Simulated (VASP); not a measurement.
Level of theory: PBE GGA, VASP's PBE PAW potentials (set 64) (plane waves; VASP).

VASP ran on this input.

File KPOINTS:
```
Automatic mesh
0
Gamma
13 13 13
0 0 0
```

**POSCAR**
```
NbC
1
    0.0000000000     2.2651710000     2.2574340000
    2.1794340000     0.0000000000     2.2574340000
    2.1794340000     2.2651710000     0.0000000000
Nb C
1 1
Direct
  0.0000000000   0.0000000000   0.0000000000
  0.4861990000   0.5138010000   0.5138010000
```

INCAR:
```
ALGO = Normal
EDIFF = 1E-6
ENCUT = 520
GGA = PE
ISIF = 2
ISMEAR = 1
LASPH = .TRUE.
LCHARG = .FALSE.
LMAXMIX = 4
LREAL = .FALSE.
LWAVE = .FALSE.
NELM = 100
PREC = Accurate
SIGMA = 0.1
SYSTEM = NbC
```

POTCAR, in this order: Nb_sv C (PBE.64 set). Program: vasp_std.

The resulting files:

File OSZICAR:
```
       N       E                     dE             d eps       ncg     rms          rms(c)
DAV:   1     0.150061649632E+03    0.15006E+03   -0.92531E+03  8240   0.142E+03
DAV:   2    -0.143607021930E+02   -0.16442E+03   -0.15745E+03  9340   0.496E+02
DAV:   3    -0.236587797525E+02   -0.92981E+01   -0.87613E+01 11920   0.949E+01
DAV:   4    -0.242320079644E+02   -0.57323E+00   -0.57030E+00 12516   0.236E+01
DAV:   5    -0.242560204001E+02   -0.24012E-01   -0.23687E-01 12668   0.395E+00    0.132E+01
DAV:   6    -0.206066899386E+02    0.36493E+01   -0.19250E+01 12684   0.386E+01    0.393E+00
DAV:   7    -0.204837817305E+02    0.12291E+00   -0.75374E-01 11548   0.932E+00    0.235E+00
DAV:   8    -0.204819251581E+02    0.18566E-02   -0.11560E-01 11248   0.380E+00    0.646E-01
DAV:   9    -0.204795447691E+02    0.23804E-02   -0.20855E-02 11728   0.117E+00    0.305E-01
DAV:  10    -0.204799114470E+02   -0.36668E-03   -0.12909E-03 12204   0.461E-01    0.109E-01
DAV:  11    -0.204798392040E+02    0.72243E-04   -0.47817E-04 10184   0.166E-01    0.241E-02
DAV:  12    -0.204798384044E+02    0.79953E-06   -0.30672E-05 12624   0.758E-02    0.647E-03
DAV:  13    -0.204798380695E+02    0.33498E-06   -0.55444E-07  6940   0.685E-03
   1 F= -.20479838E+02 E0= -.20479705E+02  d E =-.397889E-03
```

OUTCAR:
```
------------------------ aborting loop because EDIFF is reached ----------------------------------------
  FORCE on cell =-STRESS in cart. coord.  units (eV):
  Direction    XX          YY          ZZ          XY          YZ          ZX
  --------------------------------------------------------------------------------------
  Total        2.8551831     -0.5988310     -0.3315583      0.0000000      0.0000000      0.0000000
  in kB      205.2365793    -43.0452358    -23.8331066      0.0000000      0.0000000      0.0000000
  external PRESSURE =      46.1194123 kB  Pullay stress =       0.0000000 kB
  volume of cell :       22.29
      direct lattice vectors                 reciprocal lattice vectors
     0.000000000  2.265171000  2.257434000    -0.229417362  0.220733887  0.221490418
     2.179434000  0.000000000  2.257434000     0.229417362 -0.220733887  0.221490418
     2.179434000  2.265171000  0.000000000     0.229417362  0.220733887 -0.221490418
  FREE ENERGIE OF THE ION-ELECTRON SYSTEM (eV)
  ---------------------------------------------------
  free  energy   TOTEN  =       -20.4798380695 eV

  energy  without entropy=      -20.4794401804  energy(sigma->0) =      -20.47970544
```
(Selected blocks of OUTCAR.)

### OUTCAR
```
 val. band max:       12.6047034252   @ k =   0.0769   0.0769   0.0000

 cond. band min:      12.6117686884   @ k =   0.3077  -0.2308   0.2308


 Fermi energy:        12.6099079379

 k-point     1 :       0.0000    0.0000    0.0000
  band No.  band energies     occupation
      1     -43.1439      2.00000
      2     -18.8585      2.00000
      3     -18.8561      2.00000
      4     -18.8435      2.00000
      5      -0.8587      2.00000
      6      11.0216      2.00000
      7      11.0564      2.00000
      8      11.5585      2.00000
      9      12.1788      2.00000
     10      12.4366      2.03426
     11      12.4502      2.04640
     12      12.7556     -0.05907

 k-point     2 :       0.0769   -0.0000   -0.0000
  band No.  band energies     occupation
      1     -43.1377      2.00000
      2     -18.9049      2.00000
      3     -18.8635      2.00000
      4     -18.8511      2.00000
      5      -0.7080      2.00000
      6      10.4825      2.00000
      7      10.7358      2.00000
      8      11.1630      2.00000
      9      11.7751      2.00000
     10      11.8079      2.00000
     11      12.7452     -0.06668
     12      14.0278     -0.00000

 k-point     3 :       0.1538    0.0000   -0.0000
  band No.  band energies     occupation
      1     -43.1208      2.00000
      2     -19.0456      2.00000
      3     -18.8807      2.00000
      4     -18.8610      2.00000
      5      -0.2765      2.00000
      6       9.3770      2.00000
      7       9.7950      2.00000
      8      10.0820      2.00000
      9      12.0104      2.00000
     10      12.0950      2.00000
     11      13.1850     -0.00000
     12      15.6114      0.00000

 k-point     4 :       0.2308   -0.0000    0.0000
  band No.  band energies     occupation
      1     -43.0967      2.00000
      2     -19.2396      2.00000
      3     -18.9047      2.00000
      4     -18.8742      2.00000
      5       0.3793      2.00000
      6       8.1783      2.00000
...
```

The compound is NbC in the rock salt structure. The cell was not relaxed at this level, atoms are displaced from their ideal sites. The electron count is odd and the run is not spin-polarised, which forces a metal. VASP warned that the highest band is occupied, so more bands are needed.
